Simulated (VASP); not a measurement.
# Adsorption sites of N on Ta(100), part 5 of 6

Which site of Ta(100) does N prefer, and what does it do to the work function?

VASP 6.6.1, plane waves and PAW; the level of theory is named at each step.

So far. Step 6 (Relaxing the atoms): Energy at zero smearing: -16.62505 eV. Step 7 (Relaxing the adsorbate, site ontop): The run ended after 23 ionic steps, 0.651 eV below its first step, once the forces on the free atoms met EDIFFG = -0.03.

### Step 8. Potential and states with the adsorbate, site ontop

Level of this step: PBE; plane waves and PAW (Ta, N) (VASP).

A static run like the clean slab's shows how the vacuum level shifts, by charge transfer, by any dipole of the adsorbate and by the slab's own rearrangement.

Contents of INCAR:

```
SYSTEM = Ta16N
PREC = Normal
ENCUT = 440
EDIFF = 1E-06
NELM = 120
ISMEAR = 1
SIGMA = 0.15
LREAL = Auto
ALGO = Fast
GGA = PE
NBANDS = 59
LASPH = .TRUE.
LORBIT = 11
LWAVE = .FALSE.
LCHARG = .FALSE.
KPAR = 2
NCORE = 2
IDIPOL = 3
LDIPOL = .TRUE.
DIPOL = 0.5 0.5 0.511
LVHAR = .TRUE.
LVACPOTAV = .TRUE.
NEDOS = 1500
```

Contents of POSCAR:

```
Ta16N
1.0
    6.6200000000      0.0000000000      0.0000000000
    0.0000000000      6.6200000000      0.0000000000
    0.0000000000      0.0000000000     19.9650000000
Ta N
16 1
Selective dynamics
Direct
    0.2500000000      0.2500000000      0.3756574000  F F F
    0.7500000000      0.2500000000      0.3756574000  F F F
    0.2500000000      0.7500000000      0.3756574000  F F F
    0.7500000000      0.7500000000      0.3756574000  F F F
    0.0000000000      0.0000000000      0.4585524700  F F F
    0.5000000000      0.0000000000      0.4585524700  F F F
    0.0000000000      0.5000000000      0.4585524700  F F F
    0.5000000000      0.5000000000      0.4585524700  F F F
    0.2507987030      0.2507987030      0.5401544881  T T T
    0.7492012970      0.2507987030      0.5401544881  T T T
    0.2507987030      0.7492012970      0.5401544881  T T T
    0.7492012970      0.7492012970      0.5401544881  T T T
    0.0000000000      0.0000000000      0.6310150442  T T T
    0.5000000000      0.0000000000      0.6174024973  T T T
    0.0000000000      0.5000000000      0.6174024973  T T T
    0.5000000000      0.5000000000      0.6114806277  T T T
    0.0000000000      0.0000000000      0.7195355741  T T T
```

Contents of KPOINTS:

```
Automatic mesh
0
Gamma
4 4 1
0 0 0
```

PAW data sets: Ta and N (PBE family, release 64).

On the command line:

```sh
$ mpirun -np 4 vasp_std
```

The program printed:

```text
[... set-up lines as in an earlier step ...]
 entering main loop
       N       E                     dE             d eps       ncg     rms          rms(c)
DAV:   1     0.331049256849E+03    0.33105E+03   -0.25710E+04   708   0.942E+02
DAV:   2    -0.135907602813E+03   -0.46696E+03   -0.43989E+03  1069   0.176E+02
DAV:   3    -0.202010136247E+03   -0.66103E+02   -0.63867E+02   845   0.693E+01
DAV:   4    -0.207409391873E+03   -0.53993E+01   -0.52801E+01  1168   0.185E+01
DAV:   5    -0.207572571683E+03   -0.16318E+00   -0.16122E+00  1152   0.327E+00    0.530E+01
RMM:   6    -0.220468802243E+03   -0.12896E+02   -0.28081E+02  1068   0.274E+01    0.341E+01
RMM:   7    -0.272645323724E+03   -0.52177E+02   -0.30219E+02  1144   0.294E+01    0.300E+01
RMM:   8    -0.191596179115E+03    0.81049E+02   -0.11573E+02   859   0.213E+01    0.186E+01
RMM:   9    -0.186204826439E+03    0.53914E+01   -0.27834E+01   971   0.126E+01    0.102E+01
RMM:  10    -0.182824578475E+03    0.33802E+01   -0.12292E+01  1012   0.714E+00    0.449E+00
RMM:  11    -0.182732766701E+03    0.91812E-01   -0.40067E+00  1121   0.364E+00    0.309E+00
RMM:  12    -0.182707386047E+03    0.25381E-01   -0.51017E-01  1147   0.144E+00    0.284E+00
RMM:  13    -0.182919674377E+03   -0.21229E+00   -0.11255E+00  1056   0.208E+00    0.381E+00
RMM:  14    -0.182511945077E+03    0.40773E+00   -0.65427E-01   998   0.171E+00    0.224E+00
RMM:  15    -0.182434934144E+03    0.77011E-01   -0.62104E-01  1079   0.132E+00    0.102E+00
RMM:  16    -0.182434878822E+03    0.55322E-04   -0.58013E-02  1121   0.559E-01    0.834E-01
RMM:  17    -0.182432521615E+03    0.23572E-02   -0.46929E-02  1019   0.451E-01    0.372E-01
RMM:  18    -0.182435344631E+03   -0.28230E-02   -0.39532E-02  1111   0.357E-01    0.335E-01
RMM:  19    -0.182434235455E+03    0.11092E-02   -0.11226E-02   920   0.242E-01    0.134E-01
RMM:  20    -0.182434521849E+03   -0.28639E-03   -0.28718E-03  1117   0.121E-01    0.108E-01
RMM:  21    -0.182434423176E+03    0.98673E-04   -0.10967E-03   996   0.653E-02    0.395E-02
RMM:  22    -0.182434613268E+03   -0.19009E-03   -0.42130E-04  1136   0.376E-02    0.420E-02
RMM:  23    -0.182434699841E+03   -0.86573E-04   -0.12461E-04  1061   0.225E-02    0.194E-02
RMM:  24    -0.182434824240E+03   -0.12440E-03   -0.21462E-04  1040   0.267E-02    0.232E-02
RMM:  25    -0.182434837865E+03   -0.13625E-04   -0.56393E-05   949   0.165E-02    0.821E-03
RMM:  26    -0.182434857431E+03   -0.19566E-04   -0.37538E-05  1023   0.122E-02    0.737E-03
RMM:  27    -0.182434860979E+03   -0.35486E-05   -0.38386E-06   623   0.500E-03    0.359E-03
RMM:  28    -0.182434863309E+03   -0.23299E-05   -0.35685E-06   573   0.420E-03    0.131E-03
RMM:  29    -0.182434865115E+03   -0.18056E-05   -0.98632E-07   471   0.253E-03    0.743E-04
RMM:  30    -0.182434865473E+03   -0.35818E-06   -0.44104E-07   432   0.170E-03
 [... a notice as in an earlier step ...]

   1 F= -.18243487E+03 E0= -.18244391E+03  d E =0.271361E-01
```

Elapsed: 1.8 min, on 4 MPI ranks of AMD EPYC 7R43, shared host; peak memory 1.1 GiB; 7.1 min of CPU time.

OUTCAR, selected parts (step 8):

```text
   NELECT =      85.0000    total number of electrons

 dipolmoment           0.000000      0.000000      0.334570 electrons x Angstroem

 E-fermi :  -0.8415

 k-point     1 :       0.0000    0.0000    0.0000
  band No.  band energies     occupation
    ...
     35      -1.2361      2.00126
     36      -1.2361      2.00126
     37      -0.9571      1.96445
     38      -0.8876      1.49436
     39      -0.8612      1.22009
     40      -0.6661     -0.06988
     41      -0.6661     -0.06988
     42      -0.6220     -0.05850
     43      -0.5801     -0.03347
     44      -0.5788     -0.03277
    ...

  Total      -22.0186086    -22.0186086     -6.5413273      0.0000000      0.0000000      0.0000000
  in kB      -40.3195021    -40.3195021    -11.9781891      0.0000000      0.0000000      0.0000000
  external PRESSURE =     -30.8723978 kB  Pullay stress =       0.0000000 kB

 POSITION                                       TOTAL-FORCE (eV/Angst)
 -----------------------------------------------------------------------------------
      1.65500      1.65500      7.50000        -0.109969     -0.109969      0.976504
      4.96500      1.65500      7.50000         0.109969     -0.109969      0.976504
      1.65500      4.96500      7.50000        -0.109969      0.109969      0.976504
      4.96500      4.96500      7.50000         0.109969      0.109969      0.976504
      0.00000      0.00000      9.15500         0.000000      0.000000     -1.244788
      3.31000      0.00000      9.15500         0.000000      0.000000     -0.803033
      0.00000      3.31000      9.15500         0.000000      0.000000     -0.803033
      3.31000      3.31000      9.15500         0.000000      0.000000     -1.066532
      1.66029      1.66029     10.78418         0.003989      0.003989     -0.002353
      4.95971      1.66029     10.78418        -0.003989      0.003989     -0.002353
      1.66029      4.95971     10.78418         0.003989     -0.003989     -0.002353
      4.95971      4.95971     10.78418        -0.003989     -0.003989     -0.002353
      0.00000      0.00000     12.59822         0.000000      0.000000      0.030046
      3.31000      0.00000     12.32644         0.000000      0.000000     -0.002531
      0.00000      3.31000     12.32644         0.000000      0.000000     -0.002531
      3.31000      3.31000     12.20821         0.000000      0.000000     -0.010578
      0.00000      0.00000     14.36553         0.000000      0.000000      0.006374
 -----------------------------------------------------------------------------------
    total drift:                               -0.000000      0.000000      0.007814

  FREE ENERGIE OF THE ION-ELECTRON SYSTEM (eV)
  ---------------------------------------------------
  free  energy   TOTEN  =      -182.4348654730 eV

  energy  without entropy=     -182.4620015934  energy(sigma->0) =     -182.44391085

 vacuum level on the upper side and lower side of the slab         4.586         3.203

[... 7 parts as in an earlier step ...]

[... 10 further parts left out ...]
```

This step gave:

- electronic cycles: 30
- free energy (TOTEN): -182.4349 eV
- Fermi energy: -0.8415 eV
- dipole moment: 0, 0, 0.3346 e·Å
- vacuum levels: 4.586, 3.203 eV
- work functions of the upper and lower face: 5.428, 4.045 eV

Zero at the Fermi level. Planar average of the electrostatic potential against height:

```tsv
height (Å)	planar average of the electrostatic potential (eV)
0.0	5.23
0.5	4.08
1.0	4.05
1.5	4.05
2.0	4.05
2.5	4.05
3.0	4.04
3.5	4.04
4.0	4.02
4.5	3.97
5.0	3.82
5.5	3.41
6.0	2.26
6.5	-0.734
7.0	-4.74
7.5	-6.73
8.0	-6.03
8.5	-5.50
9.0	-6.31
9.5	-6.20
10.0	-5.74
10.5	-6.17
11.0	-6.43
11.5	-6.13
12.0	-6.33
12.5	-6.11
13.0	-3.43
13.5	0.729
14.0	2.42
14.5	3.01
15.0	4.72
15.5	5.28
16.0	5.40
16.5	5.42
17.0	5.43
17.5	5.43
18.0	5.43
18.5	5.43
19.0	5.43
19.5	5.43
```

Density of states in the PAW spheres, an atom over height of the layer and energy from the Fermi level.

Ten even steps from '_' (0.00 states/eV) to '@' (2.87 states/eV), each cell a mean:
```
@@--::++**--__
==::::----::..
--::--::==::..
----======--::
--==++====++==
==++========::
==----==--%%++
::::::::..--..
..----::::::__
------------__
::--::::....__
..::::....____
..::::....____
______________
__....________
______________
______________
______________
______________
______________
______________
______________
```
Columns: height of the layer (Å) from 7.5 to 14.4 (not evenly spaced); rows upwards: energy from the Fermi level (eV) from -7.9 to 0.5.

Force by atom:

```tsv
atom	x (eV/Å)	y (eV/Å)	z (eV/Å)	size
Ta1	-0.11	-0.11	0.98	0.99
Ta2	0.11	-0.11	0.98	0.99
Ta3	-0.11	0.11	0.98	0.99
Ta4	0.11	0.11	0.98	0.99
Ta5	0.00	0.00	-1.24	1.24
Ta6	0.00	0.00	-0.80	0.80
Ta7	0.00	0.00	-0.80	0.80
Ta8	0.00	0.00	-1.07	1.07
Ta9	0.00	0.00	0.00	0.01
Ta10	0.00	0.00	0.00	0.01
Ta11	0.00	0.00	0.00	0.01
Ta12	0.00	0.00	0.00	0.01
Ta13	0.00	0.00	0.03	0.03
Ta14	0.00	0.00	0.00	0.00
Ta15	0.00	0.00	0.00	0.00
Ta16	0.00	0.00	-0.01	0.01
N17	0.00	0.00	0.01	0.01
```

The map of layer states is cut here 0.5 eV above the Fermi level, so it leaves out the states above that.

At the end the adsorbate's closest contact with the slab is N-Ta at 1.77 Å, nearly straight above the slab's atom, and its lowest atom lies 1.77 Å above the highest atom of the slab.

The vacuum level lies 5.43 eV above the Fermi level at the upper face; the two faces differ by 1.38 eV, the step that the slab's dipole of 0.335 e·Å makes.

VASP counts the dipole in electrons times Å, so a positive number points the physical dipole along −c.

The program warns that it found no field-free vacuum at its default tolerance, so these levels carry more doubt.

On this mesh the fine structure of the density of states is sampling noise, and high empty states may be cut by the number of bands.

### Step 9. Relaxing the adsorbate, site hollow

Contents of INCAR:

```
SYSTEM = Ta16N
PREC = Normal
ENCUT = 440
EDIFF = 1E-05
NELM = 120
ISMEAR = 1
SIGMA = 0.15
LREAL = Auto
ALGO = Fast
GGA = PE
NBANDS = 59
LASPH = .TRUE.
LORBIT = 11
LWAVE = .FALSE.
LCHARG = .FALSE.
KPAR = 2
NCORE = 2
IBRION = 2
NSW = 50
ISIF = 2
EDIFFG = -0.03
POTIM = 0.4
MAXMIX = 40
IDIPOL = 3
LDIPOL = .TRUE.
DIPOL = 0.5 0.5 0.508
```

Contents of POSCAR:

```
Ta16N
1.0
    6.6200000000      0.0000000000      0.0000000000
    0.0000000000      6.6200000000      0.0000000000
    0.0000000000      0.0000000000     19.9650000000
Ta N
16 1
Selective dynamics
Direct
    0.2500000000      0.2500000000      0.3756574000  F F F
    0.7500000000      0.2500000000      0.3756574000  F F F
    0.2500000000      0.7500000000      0.3756574000  F F F
    0.7500000000      0.7500000000      0.3756574000  F F F
    0.0000000000      0.0000000000      0.4585524700  F F F
    0.5000000000      0.0000000000      0.4585524700  F F F
    0.0000000000      0.5000000000      0.4585524700  F F F
    0.5000000000      0.5000000000      0.4585524700  F F F
    0.2500000000      0.2500000000      0.5409348600  T T T
    0.7500000000      0.2500000000      0.5409348600  T T T
    0.2500000000      0.7500000000      0.5409348600  T T T
    0.7500000000      0.7500000000      0.5409348600  T T T
    0.0000000000      0.0000000000      0.6148456000  T T T
    0.5000000000      0.0000000000      0.6148456000  T T T
    0.0000000000      0.5000000000      0.6148456000  T T T
    0.5000000000      0.5000000000      0.6148456000  T T T
    0.2500000000      0.2500000000      0.6724464000  T T T
```

KPOINTS is that of step 8.

On the command line:

```sh
$ mpirun -np 4 vasp_std
```

The program printed:

```text
[... set-up lines as in an earlier step ...]
 entering main loop
       N       E                     dE             d eps       ncg     rms          rms(c)
DAV:   1     0.334419749667E+03    0.33442E+03   -0.25744E+04   708   0.943E+02
DAV:   2    -0.135611577908E+03   -0.47003E+03   -0.44157E+03  1064   0.176E+02
DAV:   3    -0.201604245194E+03   -0.65993E+02   -0.63814E+02   837   0.693E+01
DAV:   4    -0.207237074514E+03   -0.56328E+01   -0.55216E+01  1208   0.190E+01
[...]
RMM:  27    -0.183927390220E+03   -0.22592E-04   -0.42303E-06   370   0.477E-03    0.108E-03
RMM:  28    -0.183927400474E+03   -0.10253E-04   -0.28787E-06   350   0.411E-03    0.792E-04
RMM:  29    -0.183927406684E+03   -0.62100E-05   -0.19269E-06   335   0.367E-03
   1 F= -.18392741E+03 E0= -.18393978E+03  d E =-.183927E+03
[... from here on, the cycles between the ionic steps are left out ...]
   2 F= -.18491362E+03 E0= -.18492822E+03  d E =-.986213E+00
   3 F= -.18589553E+03 E0= -.18590004E+03  d E =-.196813E+01
   4 F= -.18614511E+03 E0= -.18614936E+03  d E =-.249576E+00
   5 F= -.18616158E+03 E0= -.18616593E+03  d E =-.266047E+00
   6 F= -.18619603E+03 E0= -.18620152E+03  d E =-.344468E-01
   7 F= -.18619739E+03 E0= -.18620316E+03  d E =-.358126E-01
   8 F= -.18620923E+03 E0= -.18621642E+03  d E =-.118340E-01
   9 F= -.18621009E+03 E0= -.18621781E+03  d E =-.126979E-01
  10 F= -.18621537E+03 E0= -.18622370E+03  d E =-.527538E-02
  11 F= -.18621598E+03 E0= -.18622462E+03  d E =-.589415E-02
  12 F= -.18621864E+03 E0= -.18622744E+03  d E =-.265885E-02
  13 F= -.18621899E+03 E0= -.18622787E+03  d E =-.300802E-02
  14 F= -.18621904E+03 E0= -.18622785E+03  d E =-.488859E-04
  15 F= -.18621916E+03 E0= -.18622799E+03  d E =-.171145E-03
[...]
reached required accuracy - stopping structural energy minimisation
```

Run time: 10 min. Hardware: 4 MPI ranks; peak memory 1.3 GiB.

Parts of OUTCAR (step 9):

```text
  Total      -24.2511577    -24.2511577     -7.1580726      0.0000000      0.0000000     -0.0000000
  in kB      -44.4076473    -44.4076473    -13.1075459      0.0000000      0.0000000     -0.0000000
  external PRESSURE =     -33.9742802 kB  Pullay stress =       0.0000000 kB

 POSITION                                       TOTAL-FORCE (eV/Angst)
 -----------------------------------------------------------------------------------
      1.65500      1.65500      7.50000        -0.000000      0.000000      1.120616
      4.96500      1.65500      7.50000        -0.000000      0.000000      0.889527
      1.65500      4.96500      7.50000        -0.000000      0.000000      0.889527
      4.96500      4.96500      7.50000        -0.000000      0.000000      1.310938
      0.00000      0.00000      9.15500        -0.469153     -0.469153     -1.054285
      3.31000      0.00000      9.15500         0.469153     -0.469153     -1.054285
      0.00000      3.31000      9.15500        -0.469153      0.469153     -1.054285
      3.31000      3.31000      9.15500         0.469153      0.469153     -1.054285
      1.65500      1.65500     10.56559        -0.000000      0.000000     -0.001716
      4.96500      1.65500     10.81679        -0.000000      0.000000      0.009934
      1.65500      4.96500     10.81679        -0.000000      0.000000      0.009934
      4.96500      4.96500     10.86590        -0.000000      0.000000     -0.000645
      0.13218      0.13218     12.35987         0.002970      0.002970     -0.004894
      3.17782      0.13218     12.35987        -0.002970      0.002970     -0.004894
[...]
-----------------------------------------------------------------------------------
    total drift:                                0.000000     -0.000000      0.005945

  FREE ENERGIE OF THE ION-ELECTRON SYSTEM (eV)
  ---------------------------------------------------
  free  energy   TOTEN  =      -186.2191630711 eV

  energy  without entropy=     -186.2456579676  energy(sigma->0) =     -186.22799470

[... 3 parts as in an earlier step ...]

[... 1 further part left out ...]
[key lines of the parts left out:]
E-fermi :  -0.2879
```

The steps of the relaxation:

```tsv
step	energy less that of the first step (eV)	largest force (eV/Å)
1	0.0000	4.0635
2	-0.9862	3.3104
3	-1.9681	1.7502
4	-2.2177	0.6564
5	-2.2342	0.5219
6	-2.2686	0.1908
7	-2.2700	0.3277
8	-2.2818	0.1518
9	-2.2827	0.2319
10	-2.2880	0.1434
11	-2.2886	0.1377
12	-2.2912	0.0454
13	-2.2916	0.0559
14	-2.2916	0.0627
15	-2.2918	0.0099
```

The atoms that moved most (Å):

```tsv
atom	dx	dy	dz	length
N17	0.000	0.000	-0.615	0.615
Ta9	0.000	0.000	-0.234	0.234
Ta15	0.132	-0.132	0.084	0.205
Ta13	0.132	0.132	0.084	0.205
Ta16	-0.132	-0.132	0.084	0.205
Ta14	-0.132	0.132	0.084	0.205
Ta12	0.000	0.000	0.066	0.066
Ta10	0.000	0.000	0.017	0.017
```

Final coordinates:

```
Ta N
1.0
     6.62000    0.00000    0.00000
     0.00000    6.62000    0.00000
     0.00000    0.00000   19.96500
Ta N
16 1
Direct
  0.25000 0.25000 0.37566
  0.75000 0.25000 0.37566
  0.25000 0.75000 0.37566
  0.75000 0.75000 0.37566
  0.00000 0.00000 0.45855
  0.50000 0.00000 0.45855
  0.00000 0.50000 0.45855
  0.50000 0.50000 0.45855
  0.25000 0.25000 0.52921
  0.75000 0.25000 0.54179
  0.25000 0.75000 0.54179
  0.75000 0.75000 0.54425
  0.01997 0.01997 0.61908
  0.48003 0.01997 0.61908
  0.01997 0.48003 0.61908
  0.48003 0.48003 0.61908
  0.25000 0.25000 0.64167
```

The run ended after 15 ionic steps, 2.292 eV below its first step, once the forces on the free atoms met EDIFFG = -0.03.

[end of part 5 of 6]

[Lines on the potential files, build, host, timing and source positions are cut from VASP's logs without a mark.]

[Logs are printed without paths, hosts, clocks, repeated set-up lines and the standing remarks that a program may print on its own settings, such as how far it seeks lower states.]

[Hosts, paths, dates, database ids (printed as entryN), source tags and the programs' standing remarks are cut or masked in the printed files.]

[Runs that stopped without an error message from VASP are left out.]

[In band tables of VASP the shares of atoms and orbitals are scaled to a sum of 1 inside the atoms' spheres.]
